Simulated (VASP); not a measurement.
Output of a VASP run:

**OSZICAR**
```
       N       E                     dE             d eps       ncg     rms          rms(c)
DAV:   1     0.116563011197E+03    0.11656E+03   -0.85682E+03  2280   0.130E+03
DAV:   2    -0.462332511333E+01   -0.12119E+03   -0.11073E+03  2820   0.333E+02
DAV:   3    -0.937968359914E+01   -0.47564E+01   -0.47306E+01  2920   0.629E+01
DAV:   4    -0.952744879899E+01   -0.14777E+00   -0.14769E+00  3480   0.977E+00
DAV:   5    -0.952876132687E+01   -0.13125E-02   -0.13125E-02  2908   0.106E+00    0.639E+00
DAV:   6    -0.829096519302E+01    0.12378E+01   -0.43462E+00  2544   0.189E+01    0.400E+00
DAV:   7    -0.826694555747E+01    0.24020E-01   -0.12523E-01  3112   0.318E+00    0.243E+00
DAV:   8    -0.826465578141E+01    0.22898E-02   -0.53615E-02  2460   0.277E+00    0.211E-01
DAV:   9    -0.826609504204E+01   -0.14393E-02   -0.65329E-03  3212   0.671E-01    0.120E-01
DAV:  10    -0.826668715045E+01   -0.59211E-03   -0.10010E-03  2504   0.324E-01    0.554E-02
DAV:  11    -0.826676942871E+01   -0.82278E-04   -0.36887E-04  2572   0.163E-01    0.205E-02
DAV:  12    -0.826676072261E+01    0.87061E-05   -0.59381E-05  2884   0.676E-02    0.581E-03
DAV:  13    -0.826676055419E+01    0.16842E-06   -0.41884E-06  2580   0.212E-02
   1 F= -.82667606E+01 E0= -.82667606E+01  d E =-.563705E-22
```

**OUTCAR**
```
------------------------ aborting loop because EDIFF is reached ----------------------------------------
  FORCE on cell =-STRESS in cart. coord.  units (eV):
  Direction    XX          YY          ZZ          XY          YZ          ZX
  --------------------------------------------------------------------------------------
  Total        0.2344829      0.6602427      0.8767138      0.0000000      0.0000000      0.0000000
  in kB       10.0717486     28.3594200     37.6575068      0.0000000      0.0000000      0.0000000
  external PRESSURE =      25.3628918 kB  Pullay stress =       0.0000000 kB
  volume of cell :       37.30
      direct lattice vectors                 reciprocal lattice vectors
     0.000000000  2.631740000  2.600140000    -0.183452174  0.189988373  0.192297338
     2.725506000  0.000000000  2.600140000     0.183452174 -0.189988373  0.192297338
     2.725506000  2.631740000  0.000000000     0.183452174  0.189988373 -0.192297338
  FREE ENERGIE OF THE ION-ELECTRON SYSTEM (eV)
  ---------------------------------------------------
  free  energy   TOTEN  =        -8.2667605542 eV

  energy  without entropy=       -8.2667605542  energy(sigma->0) =       -8.26676055
```
(Selected blocks of OUTCAR.)

**POSCAR**
```
KF
1
    0.0000000000     2.6317400000     2.6001400000
    2.7255060000     0.0000000000     2.6001400000
    2.7255060000     2.6317400000     0.0000000000
K F
1 1
Direct
  0.0000000000   0.0000000000   0.0000000000
  0.4853480000   0.5146520000   0.5146520000
```

Task: Reconstruct the remaining input files.

Result: One answer among several that fit: the input of the run itself, PBE GGA, plane waves, VASP's PBE PAW potentials (set 64).

**INCAR**
```
ALGO  =  Normal
EDIFF  =  1E-6
ENCUT  =  520
GGA  =  PE
ISIF  =  2
ISMEAR  =  0
LASPH  =  .TRUE.
LCHARG  =  .FALSE.
LREAL  =  .FALSE.
LWAVE  =  .FALSE.
NELM  =  100
PREC  =  Accurate
SIGMA  =  0.05
SYSTEM  =  KF
```

**KPOINTS**
```
Regular mesh
0
Gamma
  8 8 8
0 0 0
```

POTCAR, in this order: K_sv F (PBE.64 set). Program: vasp_std.

The compound is KF in the rock salt structure. The cell was not relaxed at this level, atoms are displaced from their ideal sites.
